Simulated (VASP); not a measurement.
Method: PBE GGA with D3 dispersion (zero damping), VASP's PBE PAW potentials (set 64) (plane waves; VASP 6.6.1).

Input for VASP

### INCAR
```
SYSTEM  =  Ga
PREC  =  Accurate; ENCUT  =  520; LREAL  =  .FALSE.
LASPH  =  .TRUE.; ICHARG  =  11
EDIFF  =  1E-7; NELM  =  100; ALGO  =  Normal
LMAXMIX  =  4
ISMEAR  =  0; SIGMA  =  0.05
GGA  =  PE; IVDW  =  11
LWAVE  =  .FALSE.; LCHARG  =  .FALSE.; LORBIT  =  11
```

**POSCAR**
```
Ga
1
    2.2361022995    -3.8537831828    -0.0000000000
    2.2361022995     3.8537831828     0.0000000000
    0.0000000000     0.0000000000     4.5903679570
Ga
4
Direct
  0.1559271758   0.8440728242   0.9181511045
  0.3440728242   0.6559271758   0.4181511045
  0.6559271758   0.3440728242   0.5818488955
  0.8440728242   0.1559271758   0.0818488955
```

File KPOINTS:
```
k-points along high-symmetry lines
8
Line-mode
Reciprocal
  0.000000   0.000000   0.000000 ! GAMMA
 -0.500000   0.500000   0.000000 ! Y

 -0.500000   0.500000   0.000000 ! Y
 -0.337048   0.662952   0.000000 ! C_0

  0.337048   0.337048   0.000000 ! SIGMA_0
  0.000000   0.000000   0.000000 ! GAMMA

  0.000000   0.000000   0.000000 ! GAMMA
  0.000000   0.000000   0.500000 ! Z

  0.000000   0.000000   0.500000 ! Z
  0.337048   0.337048   0.500000 ! A_0

 -0.337048   0.662952   0.500000 ! E_0
 -0.500000   0.500000   0.500000 ! T

 -0.500000   0.500000   0.500000 ! T
 -0.500000   0.500000   0.000000 ! Y

  0.000000   0.000000   0.000000 ! GAMMA
 -0.000000   0.500000   0.000000 ! S

 -0.000000   0.500000   0.000000 ! S
 -0.000000   0.500000   0.500000 ! R

 -0.000000   0.500000   0.500000 ! R
  0.000000   0.000000   0.500000 ! Z

  0.000000   0.000000   0.500000 ! Z
 -0.500000   0.500000   0.500000 ! T
```

POTCAR, in this order: Ga_d (PBE.64 set). Program: vasp_std. Read from the step before: CHGCAR.

The run wrote:

OSZICAR:
```
       N       E                     dE             d eps       ncg     rms          rms(c)
DAV:   1     0.359376410652E+03    0.35938E+03   -0.26371E+04  5493   0.317E+03
DAV:   2     0.314744311463E+02   -0.32790E+03   -0.32242E+03  5674   0.573E+02
DAV:   3    -0.845887074881E+01   -0.39933E+02   -0.39370E+02  6191   0.153E+02
DAV:   4    -0.963887816531E+01   -0.11800E+01   -0.11684E+01  6139   0.301E+01
DAV:   5    -0.966413440171E+01   -0.25256E-01   -0.25217E-01  6813   0.441E+00
DAV:   6    -0.966544192993E+01   -0.13075E-02   -0.13075E-02  7766   0.889E-01
DAV:   7    -0.966545544043E+01   -0.13510E-04   -0.13510E-04  6966   0.908E-02
DAV:   8    -0.966545582599E+01   -0.38556E-06   -0.38575E-06  7761   0.155E-02
DAV:   9    -0.966545582986E+01   -0.38744E-08   -0.42431E-08  4300   0.169E-03
   1 F= -.10391086E+02 E0= -.10388387E+02  d E =-.539904E-02
```

**OUTCAR**
```
 val. band max:        4.8906485499   @ k =   0.0000   0.0000   0.5000

 cond. band min:       4.8994223706   @ k =   0.0481   0.0481   0.0000



 k-point     1 :       0.0000    0.0000    0.0000
  band No.  band energies     occupation
      1     -10.1964      2.00000
      2     -10.1799      2.00000
      3     -10.1390      2.00000
      4     -10.1283      2.00000
      5     -10.1278      2.00000
      6     -10.0962      2.00000
      7     -10.0398      2.00000
      8      -9.9885      2.00000
      9      -9.9515      2.00000
     10      -9.9413      2.00000
     11      -9.9367      2.00000
     12      -9.9331      2.00000
     13      -9.9104      2.00000
     14      -9.8846      2.00000
     15      -9.8541      2.00000
     16      -9.8040      2.00000
     17      -9.7589      2.00000
     18      -9.7545      2.00000
     19      -9.7179      2.00000
     20      -9.6537      2.00000
     21      -6.0251      2.00000
     22       0.6219      2.00000
     23       1.1057      2.00000
     24       3.3454      2.00000
     25       3.4177      2.00000
     26       4.1977      2.00000
     27       5.8210      0.00000
     28       5.9712      0.00000
     29       6.1653      0.00000
     30      10.0263      0.00000
     31      10.2005      0.00000

 k-point     2 :      -0.0714    0.0714    0.0000
  band No.  band energies     occupation
      1     -10.1989      2.00000
      2     -10.1779      2.00000
      3     -10.1365      2.00000
      4     -10.1343      2.00000
      5     -10.1266      2.00000
      6     -10.0981      2.00000
      7     -10.0441      2.00000
      8      -9.9914      2.00000
      9      -9.9670      2.00000
     10      -9.9601      2.00000
     11      -9.9143      2.00000
     12      -9.9105      2.00000
     13      -9.9062      2.00000
     14      -9.8854      2.00000
     15      -9.8482      2.00000
     16      -9.8080      2.00000
     17      -9.7589      2.00000
     18      -9.7557      2.00000
...
```

The density is held fixed in this step, so its total energy and stress have no physical meaning.

The crystal is elemental Ga in the alpha structure. It was relaxed first. It is a metal: the "val. band max" and "cond. band min" above are only the sampled levels next to the Fermi level, and their difference is no band gap.
